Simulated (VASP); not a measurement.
Calculation: PBE GGA, VASP's PBE PAW potentials (set 64) (plane waves; VASP).

VASP ran on this input.

**KPOINTS**
```
Automatic mesh
0
Gamma
7 7 2
0 0 0
```

INCAR:
```
ALGO = Normal
EDIFF = 1E-6
ENCUT = 400
GGA = PE
ISIF = 2
ISMEAR = -1
LASPH = T
LCHARG = F
LREAL = F
LWAVE = F
NELM = 100
PREC = Accurate
SIGMA = 0.1
SYSTEM = AlN
```

File POSCAR:
```
AlN
3.1479550
  1.0000000000   0.0000000000   0.0000000000
 -0.5000001588   0.8660254038   0.0000000000
  0.0000000000   0.0000000000   3.2737437479
Al N
4 4
Cart
  0.0002235015  -0.0083285663   0.0008904583
  0.0078669983   0.0091209796   1.6529950619
  0.5138779473   0.2871618995   2.4696173449
 -0.0270271065   0.5806648371   0.8143208411
 -0.0157174990  -0.0054187210   2.6706121160
 -0.0054725015   0.0084342214   1.0119141925
  0.5106779500   0.2726836868   1.8309852358
  0.0155698922   0.5877316044   0.1924535737
```

POTCAR, in this order: Al N (PBE.64 set). Program: vasp_std.

At this cut-off the stress carries a Pulay error, which pulls relaxed volumes low.

Problem. Estimate the energy per atom (σ→0), pressure.

Solution. 
```json
{
 "energy per atom (σ→0)": "-7.392 eV/atom",
 "pressure": "-8.92 GPa"
}
```

### OSZICAR
```
...
DAV:   8    -0.591401941338E+02    0.22609E-01   -0.10229E-01  2570   0.281E+00    0.500E-01
DAV:   9    -0.591372948255E+02    0.28993E-02   -0.18861E-02  2600   0.811E-01    0.324E-01
DAV:  10    -0.591384402916E+02   -0.11455E-02   -0.56730E-03  2575   0.464E-01    0.139E-01
DAV:  11    -0.591382253258E+02    0.21497E-03   -0.66620E-04  2590   0.199E-01    0.619E-02
DAV:  12    -0.591382115779E+02    0.13748E-04   -0.24846E-04  2590   0.118E-01    0.171E-02
DAV:  13    -0.591382169936E+02   -0.54158E-05   -0.17965E-05  2570   0.350E-02    0.111E-02
DAV:  14    -0.591382168983E+02    0.95331E-07   -0.27607E-06  2255   0.159E-02
   1 F= -.59138217E+02 E0= -.59138217E+02  d E =-.575351E-08
```

The structure was generated: AlN was put into an ordered model structure, which need not be its known phase. The cell was not relaxed at this level, atoms are displaced from their ideal sites.
